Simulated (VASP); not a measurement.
# LiBe18 in VASP: further runs, part 2 of 2

VASP 6.6.1. The steps go on from the part before.

### Step 3. Single point, LDA

INCAR reads:

```
SYSTEM = LiBe18
PREC = Accurate ; ENCUT = 650
EDIFF = 1E-6 ; ISMEAR = 0
SIGMA = 0.15 ; LREAL = .False.
LASPH = .True. ; NELM = 120
ALGO = Normal ; ISIF = 2
LWAVE = .False. ; LCHARG = .True.
LELF = .True. ; LVHAR = .True.
NBANDS = 34 ; GGA_COMPAT = .False.
NELMDL = -8
```

KPOINTS reads:

```
regular mesh
0
Gamma
  1 1 1
  0 0 0
```

POSCAR reads:

```
LiBe18
1.0
    4.5800000000      0.0000000000      0.0000000000
    3.4350000000      5.9495950000      0.0000000000
    0.0000000000      0.0000000000     15.5884300000
Be Li
18 1
Direct
    0.0000000000      0.0000000000      0.0641500780
    0.5000000000      0.0000000000      0.0641500780
    0.0000000420      0.3333332773      0.0641500780
    0.5000000420      0.3333332773      0.0641500780
   -0.0000000420      0.6666667227      0.0641500780
    0.4999999580      0.6666667227      0.0641500780
   -0.1855666521      0.2289508782      0.1717877939
    0.3210804050      0.2288063305      0.1710691840
   -0.1834881482      0.5899157842      0.1727489555
    0.3182314360      0.5877956399      0.1742111297
   -0.1761743744      0.9076127030      0.1756642587
    0.3226443034      0.9090934761      0.1760137487
   -0.0006792237      0.0066130552      0.2862453114
    0.4969233639      0.0078823853      0.2860751852
   -0.0048840979      0.3325974289      0.2740738484
    0.4946299456      0.3348631293      0.2831837459
    0.0040888094      0.6599860999      0.2843500596
    0.5072425868      0.6585056630      0.2852806216
    2.0036319249      0.3993248280      0.4088239162
```

Potentials or basis: VASP PAW LDA potentials, release 64 (Be, Li_sv).

On the command line:

```console
$ cat potpaw_LDA.64/Be/POTCAR potpaw_LDA.64/Li_sv/POTCAR > POTCAR
$ mpirun -np 1 vasp_gam > vasp.out
```

OUTCAR:

```text
SYSTEM = LiBe18
   PREC = Accurate
   ENCUT = 650
   EDIFF = 1E-6
   ISMEAR = 0
   LREAL = .False.
   LASPH = .True.
   NELM = 120
   ISIF = 2
   NELMDL = -8

 ion  position               nearest neighbor table
   1  0.000  0.000  0.064-  11 2.14   7 2.16  12 2.17   5 2.29   3 2.29   6 2.29   4 2.29   2 2.29
                             2 2.29
   2  0.500  0.000  0.064-  12 2.14   8 2.15  11 2.16   6 2.29   4 2.29   3 2.29   5 2.29   1 2.29
                             1 2.29
   3  0.000  0.333  0.064-   8 2.10   7 2.16   9 2.28   1 2.29   2 2.29   4 2.29   4 2.29   6 2.29
                             5 2.29
   4  0.500  0.333  0.064-   7 2.09   8 2.13  10 2.29   2 2.29   1 2.29   3 2.29   3 2.29   5 2.29
                             6 2.29
   5  1.000  0.667  0.064-   9 2.07  10 2.14  11 2.25   1 2.29   2 2.29   6 2.29   6 2.29   4 2.29
                             3 2.29
   6  0.500  0.667  0.064-  10 2.09   9 2.12  12 2.26   2 2.29   1 2.29   5 2.29   5 2.29   3 2.29
                             4 2.29
   7  0.814  0.229  0.172-  15 2.08   4 2.09  16 2.15   3 2.16   1 2.16  11 2.19  13 2.22   8 2.26
                            12 2.27   8 2.32  10 2.38
   8  0.321  0.229  0.171-  15 2.06   3 2.10   4 2.13   2 2.15  16 2.19  12 2.19  14 2.22  11 2.26
                             7 2.26   7 2.32
   9  0.817  0.590  0.173-   5 2.07  17 2.10   6 2.12  18 2.15  11 2.20  15 2.20  12 2.23   3 2.28
                            10 2.29  10 2.29
  10  0.318  0.588  0.174-   6 2.09  18 2.10  17 2.13   5 2.14  12 2.22  11 2.23  16 2.27   4 2.29
                             9 2.29   9 2.29   7 2.38
  11  0.824  0.908  0.176-   1 2.14  13 2.15  14 2.16   2 2.16   7 2.19   9 2.20  10 2.23  17 2.25
                             5 2.25   8 2.26  12 2.29  12 2.29
  12  0.323  0.909  0.176-  14 2.14   2 2.14  13 2.15   1 2.17   8 2.19  10 2.22   9 2.23   6 2.26
                            18 2.26   7 2.27  11 2.29  11 2.29
  13  0.999  0.007  0.286-  12 2.15  11 2.15   7 2.22  15 2.24  14 2.28  16 2.28  14 2.30  18 2.36
                            17 2.37
  14  0.497  0.008  0.286-  12 2.14  11 2.16   8 2.22  16 2.24  15 2.27  13 2.28  13 2.30  17 2.36
                            18 2.38
  15  0.995  0.333  0.274-   8 2.06   7 2.08  19 2.15   9 2.20  13 2.24  18 2.24  14 2.27  17 2.28
                            16 2.29  16 2.30
  16  0.495  0.335  0.283-   7 2.15   8 2.19  17 2.24  14 2.24  18 2.25  10 2.27  13 2.28  15 2.29
                            15 2.30
  17  0.004  0.660  0.284-   9 2.10  10 2.13  16 2.24  11 2.25  15 2.28  18 2.28  18 2.30  14 2.36
                            13 2.37
  18  0.507  0.659  0.285-  10 2.10   9 2.15  15 2.24  16 2.25  12 2.26  17 2.28  17 2.30  13 2.36
                            14 2.38
  19  0.004  0.399  0.409-  15 2.15

  LATTYP: Found a simple monoclinic cell.
 ALAT       =     4.5800000000
 B/A-ratio  =     3.4035873362
 C/A-ratio  =     1.3228757576
 COS(beta)  =    -0.1889822219

  Lattice vectors:

 A1 = (   4.5800000000,   0.0000000000,   0.0000000000)
 A2 = (   0.0000000000,   0.0000000000, -15.5884300000)
 A3 = (  -1.1450000000,   5.9495950000,   0.0000000000)

Analysis of symmetry for initial positions (statically):
=====================================================================
 Subroutine PRICEL returns:
 Original cell was already a primitive cell.

 Routine SETGRP: Setting up the symmetry group for a
 simple monoclinic supercell.

 Subroutine GETGRP returns: Found  1 space group operations
 (whereof  1 operations were pure point group operations)
 out of a pool of  4 trial point group operations.

The static configuration has the point symmetry C_1 .

Analysis of symmetry for dynamics (positions and initial velocities):
=====================================================================
 Subroutine PRICEL returns:
 Original cell was already a primitive cell.
[... 106 lines left out ...]
   NGX,Y,Z   is equivalent  to a cutoff of  14.52, 14.52, 14.93 a.u.
   NGXF,Y,Z  is equivalent  to a cutoff of  29.04, 29.04, 29.86 a.u.
 SYSTEM =  LiBe18
   PREC   = accura    normal or accurate (medium, high low for compatibility)
   ISTART =      0    job   : 0-new  1-cont  2-samecut
   ICHARG =      2    charge: 1-file 2-atom 10-const
   ISPIN  =      1    spin polarized calculation?
   LNONCOLLINEAR =      F non collinear calculations
   LSORBIT =      F    spin-orbit coupling
   LASPH  =      T    aspherical Exc in radial PAW
   ENCUT  =  650.0 eV  47.77 Ry    6.91 a.u.   9.52 14.28 32.41*2*pi/ulx,y,z
   NELM   =    120;   NELMIN=  2; NELMDL= -8     # of ELM steps
   EDIFF  = 0.1E-05   stopping-criterion for ELM
   LREAL  =      F    real-space projection
   EDIFFG = 0.1E-04   stopping-criterion for IOM
   NSW    =      0    number of steps for IOM
   IBRION =     -1    ionic relax: 0-MD 1-quasi-New 2-CG
   NFREE  =      0    steps in history (QN), initial steepest desc. (CG)
   ISIF   =      2    stress and relaxation
   ISYM   =      2    0-nonsym 1-usesym 2-fastsym
   POTIM  = 0.5000    time-step for ionic-motion
   TEBEG  =    0.0;   TEEND  =   0.0 temperature during run
   PSTRESS=    0.0 pullay stress
   NELECT =      39.0000    total number of electrons
   NUPDOWN=      -1.0000    fix difference up-down
   EMIN   =  10.00;   EMAX   =-10.00  energy-range for DOS
   EFERMI =   0.00;   METHOD = LEGACY
   ISMEAR =     0;   SIGMA  =   0.15  broadening in eV -4-tet -1-fermi 0-gaus
   EFERMI_NEDOS =   21; number of points for ismear=-14 and -15
   IALGO  =     38    algorithm
   IMIX   =      4    mixing-type and parameters
     AMIX     =   0.40;   BMIX     =  1.00
     AMIX_MAG =   1.60;   BMIX_MAG =  1.00
  volume/ion in A,a.u.               =      22.36       150.87
  Fermi-wavevector in a.u.,A,eV,Ry     =   0.738547  1.395651  7.421314  0.545451
  Thomas-Fermi vector in A             =   1.832495
   LORBIT       =      0    0 simple, 1 ext, 2 COOP (PROOUT), +10 PAW based schemes
   GGA     = CA    functional components
   LHFCALC =     F    Hartree Fock is set to
   AEXX    =    0.0000 exact exchange contribution
   IVDW    =     0    specifies the selected vdW correction
   LEPSILON=     F    determine dielectric tensor
   LRPA    =     F    only Hartree local field effects (RPA)
 non-spin polarized calculation
 Gauss-broadening in eV      SIGMA  =   0.15
  energy-cutoff  :      650.00
  volume of cell :      424.77
 maximum number of plane-waves:      8001
 NGX is ok and might be reduce to    40
   NGX = 19   NGY = 29   NGZ = 65

 number of electron      39.0000003 magnetization

 Free energy of the ion-electron system (eV)
  ---------------------------------------------------
  ext. energy  EPLUGINS =         0.00000000
  ---------------------------------------------------
  free energy    TOTEN  =       -73.06632689 eV

  energy without entropy =      -72.98164127  energy(sigma->0) =      -73.02398408

 E-fermi :  -0.2472     XC(G=0):  -5.1675

 val. band max:       -0.2472073376   @ k =   0.0000   0.0000   0.0000
 cond. band min:       1.0159973873   @ k =   0.0000   0.0000   0.0000
 fundamental gap:      1.2632047249
 Fermi energy:        -0.2471896653

 k-point     1 :       0.0000    0.0000    0.0000
  band No.  band energies     occupation
      1     -47.2244      2.00000
      2      -9.7409      2.00000
      3      -7.4636      2.00000
      4      -6.7364      2.00000
      5      -6.6293      2.00000
      6      -4.5158      2.00000
[... 23 lines left out ...]
     30       3.9933      0.00000
     31       4.1448      0.00000
 [bands above 31 left out]

------------------------ aborting loop because EDIFF is reached ----------------------------------------

  FORCE on cell =-STRESS in cart. coord.  units (eV):
  Direction    XX          YY          ZZ          XY          YZ          ZX
  --------------------------------------------------------------------------------------
  -------------------------------------------------------------------------------------
  Total        0.9023337    -32.7552143      0.3477862      3.1820367      0.0484743      0.0124605
  in kB        3.4034744   -123.5480141      1.3118001     12.0021904      0.1828383      0.0469992
  external PRESSURE =     -39.6109132 kB  Pullay stress =       0.0000000 kB

 VOLUME and BASIS-vectors are now :
 -----------------------------------------------------------------------------
  energy-cutoff  :      650.00
  volume of cell :      424.77
      direct lattice vectors                 reciprocal lattice vectors
     4.580000000  0.000000000  0.000000000     0.218340611 -0.126059001  0.000000000
     3.435000000  5.949595000  0.000000000     0.000000000  0.168078668  0.000000000
     0.000000000  0.000000000 15.588430000     0.000000000  0.000000000  0.064150142

 POSITION                                       TOTAL-FORCE (eV/Angst)
 -----------------------------------------------------------------------------------
      0.00000      0.00000      1.00000         0.120184     -0.013538      0.078406
      2.29000      0.00000      1.00000         0.160971     -0.032201      0.091550
      1.14500      1.98320      1.00000        -0.214661      0.125056      0.028785
      3.43500      1.98320      1.00000        -0.159631      0.157152     -0.075167
      6.87000      3.96640      1.00000         0.103807     -0.077227     -0.139084
      4.58000      3.96640      1.00000        -0.003022     -0.135401     -0.116409
[... 11 lines left out ...]
      4.58514      3.91784      4.44708        -0.014786      0.024176      0.005304
      1.38832      2.37582      6.37292         0.008140      0.012938      0.057407
 -----------------------------------------------------------------------------------
    total drift:                               -0.000296      0.000087      0.000083

  FREE ENERGIE OF THE ION-ELECTRON SYSTEM (eV)
  ---------------------------------------------------
  free  energy   TOTEN  =       -73.0663268865 eV

  energy  without entropy=      -72.9816412699  energy(sigma->0) =      -73.02398408
```

It used 93 s of CPU time on 1 thread of Intel Xeon 8481C (shared host).

Results:

- Free energy: -73.0663 eV
- Largest force: 0.250 eV/Å
- Band gap on the k mesh: zero (an odd number of electrons rules out a gap without spin polarisation)

Forces in eV/Å, atoms in the order of the input:
```
Be   0.120 -0.014  0.078
Be   0.161 -0.032  0.092
Be  -0.215  0.125  0.029
Be  -0.160  0.157 -0.075
Be   0.104 -0.077 -0.139
Be  -0.003 -0.135 -0.116
Be   0.020  0.000  0.004
Be  -0.002 -0.003  0.011
Be  -0.003 -0.020  0.001
Be   0.002  0.002  0.002
Be  -0.025 -0.014 -0.001
Be  -0.007 -0.025 -0.004
Be   0.003 -0.003  0.021
Be   0.003 -0.003  0.019
Be   0.010 -0.010 -0.035
Be   0.020 -0.006  0.023
Be  -0.023  0.022  0.028
Be  -0.015  0.024  0.005
Li   0.008  0.013  0.057
```

Levels at points of the mesh, in eV from the Fermi level:
```tsv
k point	band 16	band 17	band 18	band 19	band 20	band 21	band 22	band 23	band 24	band 25
(0.00, 0.00, 0.00)	-1.86	-0.90	-0.74	-0.41	0.00	1.26	1.60	2.08	3.05	3.15
```

Caveat: the k points lie up to 1.40 Å⁻¹ apart, too coarse for converged energies and pressures of a metal; there is no dipole correction, which matters where the two faces differ.

The gap in the log of VASP goes by the Fermi energy; the results here count the filled bands.